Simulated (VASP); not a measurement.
OSZICAR of a VASP run on SrCl₂ (fluorite):

### OSZICAR
```
       N       E                     dE             d eps       ncg     rms          rms(c)
DAV:   1     0.144237550829E+03    0.14424E+03   -0.11997E+04   512   0.135E+03
DAV:   2    -0.681151731635E+01   -0.15105E+03   -0.14761E+03   656   0.255E+02
DAV:   3    -0.139092657103E+02   -0.70977E+01   -0.70915E+01   768   0.593E+01
DAV:   4    -0.140802528422E+02   -0.17099E+00   -0.17095E+00   856   0.780E+00
DAV:   5    -0.140837107637E+02   -0.34579E-02   -0.34579E-02   752   0.823E-01    0.241E+01
DAV:   6    -0.138115415787E+02    0.27217E+00   -0.54246E-01   656   0.430E+00    0.150E+01
DAV:   7    -0.137712227348E+02    0.40319E-01   -0.37174E-01   648   0.394E+00    0.115E+00
DAV:   8    -0.137626111875E+02    0.86115E-02   -0.63639E-02   656   0.150E+00    0.361E-01
DAV:   9    -0.137629205339E+02   -0.30935E-03   -0.17769E-03   712   0.331E-01    0.176E-01
DAV:  10    -0.137630262549E+02   -0.10572E-03   -0.13463E-04   768   0.774E-02    0.384E-02
DAV:  11    -0.137630465690E+02   -0.20314E-04   -0.25418E-05   656   0.372E-02    0.112E-02
DAV:  12    -0.137630463766E+02    0.19237E-06   -0.36595E-06   720   0.129E-02
   1 F= -.95564507E+01 E0= -.95564507E+01  d E =-.955645E+01
```

**Question.** Which electronic solver shows in the log?

**Answer.** It is blocked Davidson (ALGO = Normal, or the opening steps of other solvers). The INCAR had ALGO = Normal.

**Question.** Can the final energy be trusted as converged?

**Answer.** The calculation finished and met its thresholds. It stopped with EDIFF = 1E-6, NELM = 100, NSW = 40 and EDIFFG = -0.02 after 1 ionic step (LDA (Ceperley-Alder, Perdew-Zunger), plane waves, VASP's LDA PAW potentials (set 64)).

The compound is SrCl2 in the fluorite structure. This run continues a relaxation under an external pressure of 10 GPa and keeps that pressure (PSTRESS = 100), so F in the last line is the enthalpy E + PV; the energy itself is the E of the last DAV line.
